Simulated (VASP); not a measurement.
## From VASP inputs to the unnamed code: Sr2Si (distorted antifluorite)

INCAR

```
LCHARG = .FALSE.
ENCUT = 520
LASPH = .TRUE.
NBANDS = 19
EDIFF = 1E-7
IBRION = -1
ISIF = 2
ISMEAR = -1
LREAL = .FALSE.
SIGMA = 0.02
NSW = 0
PREC = Accurate
LWAVE = .FALSE.
GGA = PE
NELM = 120
```

KPOINTS

```
KPOINTS created by Atomic Simulation Environment
0
Gamma
6 6 6
0 0 0
```

POSCAR

```
Si Sr
 1.0000000000000000
     0.0716000000000000    3.8534999999999999    3.8954000000000000
     3.9973999999999998    0.1010000000000000    3.8660000000000001
     4.0243000000000002    3.8511000000000002    0.0740000000000000
 Si  Sr
   1   2
Cartesian
  3.9482969800000003  3.7273746500000002  0.1284029000000000
  2.0672363499999999  1.9453651299999999  2.0070433199999997
  5.9658028700000001  5.8511964599999997  5.8048491800000006
```

VASP ran with the recommended PBE PAW datasets (24 valence electrons in the cell).

**Question.** Translate these files to an unnamed-code input.

**Answer.** 

```yaml
crystal:
  lattice:
    - [0.0716, 3.8535, 3.8954]
    - [3.9974, 0.101, 3.866]
    - [4.0243, 3.8511, 0.074]
  atoms:
    - { symbol: Si, position: [0.0005, 0.0142, 0.967] }
    - { symbol: Sr, position: [0.2498, 0.2627, 0.2483] }
    - { symbol: Sr, position: [0.7537, 0.7278, 0.7461] }
kpoints:
  mp_grid: { grid: [6, 6, 6] }
hamiltonian:
  xc: pbe
scf:
  occupations: { method: fermi_dirac, width: 0.02 }
  n_extra_bands: 4
output:
  forces: true
  stress: true
  eigenvalues: true
```

Other inputs would serve too.

```
                                              VASP    unnamed
gap between bands v and c on the k mesh    0.27 eV    0.28 eV
         least direct gap on the k mesh    0.27 eV    0.28 eV
                               pressure   -0.8 GPa   -0.8 GPa
                          largest force  0.51 eV/Å  0.50 eV/Å
```

The two codes use different PAW datasets and cutoffs. VASP's cell holds 24 valence electrons and the unnamed code's 24. The unnamed code's stress includes a Pulay correction; VASP's doesn't.

Timing: the PBE single point behind this (3 atoms in its input) needed 4.5 min of wall time on one MPI rank of Intel Xeon Platinum 8488C. Command: `mpirun -np 1 vasp_std`. The host was shared, so the time is rough.
